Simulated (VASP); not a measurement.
Consider the following.

```xyz
1
Lattice="0.0000 3.0478 3.0478 3.0478 0.0000 3.0478 3.0478 3.0478 0.0000" Properties=species:S:1:pos:R:3 pbc="T T T"
Sr     0.0000     0.0000     0.0000
```

Level of theory: r2SCAN meta-GGA, VASP's PBE PAW potentials (set 64) (plane waves; VASP 6.6.1). Numerical set-up: 480 eV cut-off, 10×10×10 Γ-centred mesh, first-order Methfessel-Paxton smearing of 0.10 eV, potentials Sr_sv.

Energy and stress use the plane-wave basis of the starting cell.

**Question.** The ions, cell shape and volume at an external pressure of 5.0 GPa are relaxed. Which structure does the run end with?

**Answer.** 
```xyz
1
Lattice="0.0000 2.7780 2.7780 2.7780 0.0000 2.7780 2.7780 2.7780 0.0000" Properties=species:S:1:pos:R:3 pbc="T T T"
Sr     0.0000     0.0000     0.0000
```
Space group Fm-3m (225), at a tolerance of 0.03 Å.

**Question.** How do energy and volume change from the first to the last step?

**Answer.** The energy (σ→0) changes by +174.2 meV/atom and the volume by -24.3 %, in 3 ionic steps.

| step | E(σ→0) (eV) | max force (eV/Å) | pressure (GPa) | volume (Å³) |
|---|---|---|---|---|
| 1 | -15.0979 | 0.000 | 0.06 | 56.62 |
| 2 | -14.9417 | 0.000 | 4.61 | 43.48 |
| 3 | -14.9237 | 0.000 | 4.97 | 42.88 |

The material is elemental Sr in the fcc structure, its form at ambient pressure. At 5 GPa strontium is really bcc, so the relaxed fcc cell is a metastable one. This run relaxes it under an external pressure of 5 GPa. Symmetry was kept, so distortions that lower it aren't found.
